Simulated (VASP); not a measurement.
Method: LDA (Ceperley-Alder, Perdew-Zunger), VASP's LDA PAW potentials (set 64) (plane waves; VASP 6.6.1).

The input files of a VASP run:

POSCAR:
```
HfS2
1.0
  1.6135043971  -2.7946698674   0.0000000000
  1.6135043971   2.7946698674   0.0000000000
  0.0000000000   0.0000000000   5.0621307754
Hf S
1 2
Direct
  0.0000000000   0.0000000000   0.0000000000
  0.3333330000   0.6666670000   0.3017608940
  0.6666670000   0.3333330000   0.6982391060
```

KPOINTS:
```
Automatic mesh
0
Gamma
11 11 6
0 0 0
```

### INCAR
```
SYSTEM=HfS2
PREC=Accurate; ENCUT=500; LREAL=.False.
LASPH=.True.
EDIFF=1E-6; NELM=100; ALGO=Normal
LMAXMIX=6
ISMEAR=1; SIGMA=0.1
IBRION=2; NSW=40; ISIF=3
EDIFFG=-0.02; PSTRESS=300
LWAVE=.False.; LCHARG=.False.
```

POTCAR, in this order: Hf_pv S (LDA.64 set). Program: vasp_std.

Output of the run:

### OSZICAR
```
       N       E                     dE             d eps       ncg     rms          rms(c)
DAV:   1     0.879049643016E+02    0.87905E+02   -0.11426E+04  2520   0.133E+03
DAV:   2    -0.205794519627E+02   -0.10848E+03   -0.10655E+03  3311   0.271E+02
DAV:   3    -0.247665533015E+02   -0.41871E+01   -0.41543E+01  3396   0.465E+01
DAV:   4    -0.248025503049E+02   -0.35997E-01   -0.35991E-01  3353   0.515E+00
DAV:   5    -0.248030665511E+02   -0.51625E-03   -0.51621E-03  3487   0.559E-01    0.743E+01
DAV:   6    -0.238563820414E+02    0.94668E+00   -0.26066E+00  3325   0.879E+00    0.478E+01
DAV:   7    -0.237958248863E+02    0.60557E-01   -0.14474E+00  3192   0.762E+00    0.362E+00
DAV:   8    -0.237408702852E+02    0.54955E-01   -0.33313E-01  3248   0.375E+00    0.213E+00
DAV:   9    -0.237355577572E+02    0.53125E-02   -0.35668E-02  3360   0.115E+00    0.705E-01
DAV:  10    -0.237354755416E+02    0.82216E-04   -0.23093E-03  3276   0.327E-01    0.266E-01
DAV:  11    -0.237354437036E+02    0.31838E-04   -0.23040E-04  3430   0.990E-02    0.481E-02
DAV:  12    -0.237354442855E+02   -0.58183E-06   -0.36513E-05  3367   0.413E-02    0.743E-03
DAV:  13    -0.237354441801E+02    0.10536E-06   -0.17751E-06  2749   0.941E-03
   1 F= -.15187244E+02 E0= -.15187337E+02  d E =-.151872E+02
```

OUTCAR:
```
------------------------ aborting loop because EDIFF is reached ----------------------------------------
  FORCE on cell =-STRESS in cart. coord.  units (eV):
  Direction    XX          YY          ZZ          XY          YZ          ZX
  --------------------------------------------------------------------------------------
  Total        8.5459413      8.5459308      8.5455885      0.0000000     -0.0000000      0.0000000
  in kB      299.9207182    299.9203476    299.9083367      0.0000000     -0.0000000      0.0000000
  external PRESSURE =      -0.0835325 kB  Pullay stress =     300.0000000 kB
  volume of cell :       45.65
      direct lattice vectors                 reciprocal lattice vectors
     1.613504397 -2.794669867  0.000000000     0.309884498 -0.178912009  0.000000000
     1.613504397  2.794669867  0.000000000     0.309884498  0.178912009  0.000000000
     0.000000000  0.000000000  5.062130775     0.000000000  0.000000000  0.197545272
  FREE ENERGIE OF THE ION-ELECTRON SYSTEM (eV)
  ---------------------------------------------------
  free  energy   TOTEN  =       -23.7354441801 eV

  energy  without entropy=      -23.7357248941  energy(sigma->0) =      -23.73553775
  enthalpy is  TOTEN    =       -15.1872437972 eV   P V=        8.5482003829

 reached required accuracy - stopping structural energy minimisation
```
(Selected blocks of OUTCAR.)

The compound is HfS2 in the 1T layered structure. It was relaxed first under an external pressure of 30 GPa.
